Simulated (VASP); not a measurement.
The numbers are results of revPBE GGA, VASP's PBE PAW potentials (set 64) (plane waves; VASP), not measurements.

VASP input:

File KPOINTS:
```
K-points
0
Gamma
12 12 12
```

POSCAR:
```
ZrN
1.0
  0.0000000000   2.3358000000   2.3358000000
  2.3358000000   0.0000000000   2.3358000000
  2.3358000000   2.3358000000   0.0000000000
Zr N
1 1
Cartesian
  0.0000000000   0.0000000000   0.0000000000
  2.3358000000   2.3358000000   2.3358000000
```

**INCAR**
```
! general
SYSTEM  = ZrN
PREC    = Accurate
ENCUT   = 520
LREAL   = .FALSE.
LASPH   = .TRUE.

! electronic loop
EDIFF   = 1E-6
NELM    = 100
ALGO    = Normal
LMAXMIX = 4

! smearing
ISMEAR  = 1
SIGMA   = 0.1

! functional
GGA     = RE

! ions
ISIF    = 2

! output
LWAVE   = .FALSE.
LCHARG  = .FALSE.
```

POTCAR, in this order: Zr_sv N (PBE.64 set). Program: vasp_std.

**Question.** What will the output report for the number of irreducible k-points (NKPTS), number of bands (NBANDS), largest plane-wave count, number of space-group operations, FFT grid (NGX, NGY, NGZ)?

**Answer.** 
The number of irreducible k-points (NKPTS) is 72, the number of bands (NBANDS) comes out as 12 and the largest plane-wave count is 701. The number of space-group operations is 48. The FFT grid (NGX, NGY, NGZ) is 28 × 28 × 28.

The compound is ZrN in the rock salt structure. The cell was not relaxed at this level. The run is one of a series of settings (GGA = RE against the base run), some of them coarse on purpose. The electron count is odd and the run is not spin-polarised, which forces a metal.
